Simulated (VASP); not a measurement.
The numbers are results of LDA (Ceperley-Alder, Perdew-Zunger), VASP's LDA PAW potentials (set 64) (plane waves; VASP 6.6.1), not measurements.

A VASP calculation is set up with these files.

### INCAR
```
ALGO=Normal
EDIFF=1E-6
EDIFFG=-0.01
ENCUT=400
IBRION=2
ISIF=3
ISMEAR=0
LASPH=.True.
LCHARG=.False.
LMAXMIX=4
LREAL=.False.
LWAVE=.False.
NELM=100
NSW=60
PREC=Accurate
SIGMA=0.05
SYSTEM=SrTe
```

File POSCAR:
```
SrTe
1.0
  0.0000000000   3.3300000000   3.3300000000
  3.3300000000   0.0000000000   3.3300000000
  3.3300000000   3.3300000000   0.0000000000
Sr Te
1 1
Cart
  0.0000000000   0.0000000000   0.0000000000
  3.3300000000   3.3300000000   3.3300000000
```

### KPOINTS
```
Automatic mesh
0
Gamma
6 6 6
0 0 0
```

POTCAR, in this order: Sr_sv Te (LDA.64 set). Program: vasp_std.

The resulting files:

OUTCAR:
```
 ion  position               nearest neighbor table
   1  0.000  0.000  0.000-   2 3.33   2 3.33   2 3.33   2 3.33   2 3.33   2 3.33
   2  0.500  0.500  0.500-   1 3.33   1 3.33   1 3.33   1 3.33   1 3.33   1 3.33
  LATTYP: Found a face centered cubic cell.
 ALAT       =     6.6600000000
 Subroutine PRICEL returns:
 Original cell was already a primitive cell.
 Subroutine GETGRP returns: Found 48 space group operations
The static configuration has the point symmetry O_h .
The dynamic configuration has the point symmetry O_h .
 Subroutine INISYM returns: Found 48 space group operations
 Subroutine IBZKPT returns following result:
 Found     16 irreducible k-points:

 Following reciprocal coordinates:
            Coordinates               Weight
  0.000000  0.000000  0.000000      1.000000
  0.166667  0.000000  0.000000      8.000000
  0.333333  0.000000  0.000000      8.000000
  0.500000  0.000000  0.000000      4.000000
  0.166667  0.166667  0.000000      6.000000
  0.333333  0.166667  0.000000     24.000000
  0.500000  0.166667  0.000000     24.000000
 -0.333333  0.166667  0.000000     24.000000
 -0.166667  0.166667  0.000000     12.000000
  0.333333  0.333333  0.000000      6.000000
  0.500000  0.333333  0.000000     24.000000
 -0.333333  0.333333  0.000000     12.000000
  0.500000  0.500000  0.000000      3.000000
  0.500000  0.333333  0.166667     24.000000
 -0.333333  0.333333  0.166667     24.000000
 -0.333333  0.500000  0.166667     12.000000
   k-points           NKPTS =     16   k-points in BZ     NKDIM =     16   number of bands    NBANDS=     12
   number of dos      NEDOS =    301   number of ions     NIONS =      2
   total plane-waves  NPLWV =  32768
   dimension x,y,z NGX =    32 NGY =   32 NGZ =   32
   dimension x,y,z NGXF=    64 NGYF=   64 NGZF=   64
   ions per type =               1   1
   PREC   = accura    normal or accurate (medium, high low for compatibility)
   ISTART =      0    job   : 0-new  1-cont  2-samecut
   ICHARG =      2    charge: 1-file 2-atom 10-const
   ISPIN  =      1    spin polarized calculation?
   LNONCOLLINEAR =      F non collinear calculations
   LSORBIT =      F    spin-orbit coupling
   INIWAV =      1    electr: 0-lowe 1-rand  2-diag
   ENCUT  =  400.0 eV  29.40 Ry    5.42 a.u.   7.68  7.68  7.68*2*pi/ulx,y,z
   NELM   =    100;   NELMIN=  2; NELMDL= -5     # of ELM steps
   EDIFF  = 0.1E-05   stopping-criterion for ELM
   LREAL  =      F    real-space projection
   NLSPLINE    = F    spline interpolate recip. space projectors
   LMAXMIX     =    4 max onsite mixed and CHGCAR
   VOSKOWN=      0    Vosko Wilk Nusair interpolation
   EDIFFG = -.1E-01   stopping-criterion for IOM
   NSW    =     60    number of steps for IOM
   NBLOCK =      1;   KBLOCK =     60    inner block; outer block
   IBRION =      2    ionic relax: 0-MD 1-quasi-New 2-CG
   NFREE  =      1    steps in history (QN), initial steepest desc. (CG)
   ISIF   =      3    stress and relaxation
   ISYM   =      2    0-nonsym 1-usesym 2-fastsym
   TEIN   =    0.0    initial temperature
   TEBEG  =    0.0;   TEEND  =   0.0 temperature during run
   SMASS  =  -3.00    Nose mass-parameter (am)
   PSTRESS=    0.0 pullay stress
   NELECT =      16.0000    total number of electrons
   EFERMI =   0.00;   METHOD = LEGACY
   ISMEAR =     0;   SIGMA  =   0.05  broadening in eV -4-tet -1-fermi 0-gaus
   IALGO  =     38    algorithm
   LDIAG  =      T    sub-space diagonalisation (order eigenvalues)
   IMIX   =      4    mixing-type and parameters
     AMIX     =   0.40;   BMIX     =  1.00
     AMIX_MAG =   1.60;   BMIX_MAG =  1.00
     AMIN     =   0.10
   GGA     = CA    functional components
   VOSKOWN =     0    Vosko Wilk Nusair interpolation
   LHFCALC =     F    Hartree Fock is set to
...
```

File OSZICAR:
```
       N       E                     dE             d eps       ncg     rms          rms(c)
DAV:   1     0.561972502548E+02    0.56197E+02   -0.60495E+03   384   0.935E+02
DAV:   2    -0.569957623701E+01   -0.61897E+02   -0.58547E+02   476   0.183E+02
DAV:   3    -0.921194492996E+01   -0.35124E+01   -0.34884E+01   556   0.388E+01
DAV:   4    -0.938243586913E+01   -0.17049E+00   -0.17035E+00   564   0.759E+00
DAV:   5    -0.938468150444E+01   -0.22456E-02   -0.22455E-02   508   0.100E+00    0.157E+01
DAV:   6    -0.925277967146E+01    0.13190E+00   -0.21870E-01   468   0.261E+00    0.950E+00
DAV:   7    -0.923439699345E+01    0.18383E-01   -0.21632E-01   552   0.292E+00    0.885E-01
DAV:   8    -0.923049978922E+01    0.38972E-02   -0.29160E-02   464   0.834E-01    0.257E-01
DAV:   9    -0.923064618238E+01   -0.14639E-03   -0.10135E-03   508   0.238E-01    0.820E-02
DAV:  10    -0.923067575097E+01   -0.29569E-04   -0.75667E-05   560   0.564E-02    0.232E-02
DAV:  11    -0.923067901814E+01   -0.32672E-05   -0.42603E-06   488   0.158E-02    0.128E-02
DAV:  12    -0.923067905685E+01   -0.38716E-07   -0.36055E-07   320   0.392E-03
   1 F= -.92306791E+01 E0= -.92306791E+01  d E =-.923068E+01
       N       E                     dE             d eps       ncg     rms          rms(c)
DAV:   1    -0.960396390877E+01   -0.37328E+00   -0.84677E+00   452   0.232E+01    0.459E+00
DAV:   2    -0.934502263524E+01    0.25894E+00   -0.67341E-01   464   0.749E+00    0.210E+00
DAV:   3    -0.924922324285E+01    0.95799E-01   -0.28954E-01   660   0.367E+00    0.141E+00
DAV:   4    -0.925385900128E+01   -0.46358E-02   -0.87817E-03   628   0.650E-01    0.545E-01
DAV:   5    -0.925569450743E+01   -0.18355E-02   -0.56292E-03   676   0.402E-01    0.272E-01
DAV:   6    -0.925640750170E+01   -0.71299E-03   -0.13894E-03   640   0.212E-01    0.592E-02
DAV:   7    -0.925641210075E+01   -0.45990E-05   -0.55170E-05   488   0.572E-02    0.327E-02
DAV:   8    -0.925640853319E+01    0.35676E-05   -0.33415E-06   524   0.137E-02    0.161E-02
DAV:   9    -0.925640822524E+01    0.30795E-06   -0.50703E-07   300   0.550E-03
   2 F= -.92564082E+01 E0= -.92564082E+01  d E =-.257292E-01
       N       E                     dE             d eps       ncg     rms          rms(c)
DAV:   1    -0.926415315421E+01   -0.77446E-02   -0.17194E-01   440   0.334E+00    0.759E-01
DAV:   2    -0.925920969700E+01    0.49435E-02   -0.15147E-02   484   0.107E+00    0.380E-01
DAV:   3    -0.925738007079E+01    0.18296E-02   -0.29403E-03   644   0.376E-01    0.317E-01
DAV:   4    -0.925718950387E+01    0.19057E-03   -0.92948E-04   680   0.183E-01    0.147E-01
DAV:   5    -0.925723048540E+01   -0.40982E-04   -0.32690E-04   664   0.102E-01    0.202E-02
DAV:   6    -0.925723123863E+01   -0.75322E-06   -0.56065E-06   452   0.186E-02
   3 F= -.92572312E+01 E0= -.92572312E+01  d E =-.265522E-01
```

**OUTCAR**
```
------------------------ aborting loop because EDIFF is reached ----------------------------------------
  FORCE on cell =-STRESS in cart. coord.  units (eV):
  Direction    XX          YY          ZZ          XY          YZ          ZX
  --------------------------------------------------------------------------------------
  Total        0.0000519      0.0000519      0.0000519      0.0000000     -0.0000000      0.0000000
  in kB        0.0011924      0.0011924      0.0011924      0.0000000     -0.0000000      0.0000000
  external PRESSURE =       0.0011924 kB  Pullay stress =       0.0000000 kB
  volume of cell :       69.76
      direct lattice vectors                 reciprocal lattice vectors
    -0.000000000  3.267316230  3.267316230    -0.153030795  0.153030795  0.153030795
     3.267316230  0.000000000  3.267316230     0.153030795 -0.153030795  0.153030795
     3.267316230  3.267316230  0.000000000     0.153030795  0.153030795 -0.153030795
 POSITION                                       TOTAL-FORCE (eV/Angst)
 -----------------------------------------------------------------------------------
      0.00000      0.00000      0.00000         0.000000     -0.000000      0.000000
      3.26732      3.26732      3.26732        -0.000000      0.000000     -0.000000
 -----------------------------------------------------------------------------------
    total drift:                                0.000000     -0.000000     -0.000000
  FREE ENERGIE OF THE ION-ELECTRON SYSTEM (eV)
  ---------------------------------------------------
  free  energy   TOTEN  =        -9.2572312386 eV

  energy  without entropy=       -9.2572312386  energy(sigma->0) =       -9.25723124

 reached required accuracy - stopping structural energy minimisation
```
(Selected blocks of OUTCAR.)

CONTCAR:
```
SrTe
   1.00000000000000
    -0.0000000000000000    3.2673162295334048    3.2673162295334048
     3.2673162295334048    0.0000000000000000    3.2673162295334048
     3.2673162295334048    3.2673162295334048    0.0000000000000000
  Sr              Te
     1     1
Direct
     0.0000000000000000    0.0000000000000000    0.0000000000000000
     0.5000000000000000    0.5000000000000000    0.5000000000000000
```

OUTCAR:
```
 val. band max:        3.1265545637   @ k =   0.0000   0.0000   0.0000

 cond. band min:       4.5397179807   @ k =   0.5000   0.5000   0.0000


 Fermi energy:         3.4498579040

 k-point     1 :       0.0000    0.0000    0.0000
  band No.  band energies     occupation
      1     -31.2403      2.00000
      2     -13.3497      2.00000
      3     -13.3497      2.00000
      4     -13.3497      2.00000
      5      -7.1023      2.00000
      6       3.1266      2.00000
      7       3.1266      2.00000
      8       3.1266      2.00000
      9       6.0231      0.00000
     10       6.2053      0.00000
     11       6.2053      0.00000
     12       6.2053      0.00000

 k-point     2 :       0.1667    0.0000    0.0000
  band No.  band energies     occupation
      1     -31.2387      2.00000
      2     -13.3958      2.00000
      3     -13.3514      2.00000
      4     -13.3514      2.00000
      5      -6.9259      2.00000
      6       1.9883      2.00000
      7       2.7011      2.00000
      8       2.7011      2.00000
      9       6.1425      0.00000
     10       6.5847      0.00000
     11       6.5847      0.00000
     12       7.4444      0.00000

 k-point     3 :       0.3333    0.0000    0.0000
  band No.  band energies     occupation
      1     -31.2355      2.00000
      2     -13.4843      2.00000
      3     -13.3548      2.00000
      4     -13.3548      2.00000
      5      -6.5443      2.00000
      6       0.5887      2.00000
      7       2.1018      2.00000
      8       2.1018      2.00000
      9       6.4282      0.00000
     10       7.5146      0.00000
     11       7.5146      0.00000
     12       8.8825      0.00000

 k-point     4 :       0.5000    0.0000    0.0000
  band No.  band energies     occupation
      1     -31.2339      2.00000
      2     -13.5268      2.00000
      3     -13.3565      2.00000
      4     -13.3565      2.00000
      5      -6.3336      2.00000
      6       0.0244      2.00000
...
```

Energy and stress use the plane-wave basis of the starting cell. Unless said otherwise, spin-orbit coupling is left out, though it shifts the bands of the heavy elements here.

The compound is SrTe in the rock salt structure. This run relaxes it. Symmetry was kept, so distortions that lower it aren't found.
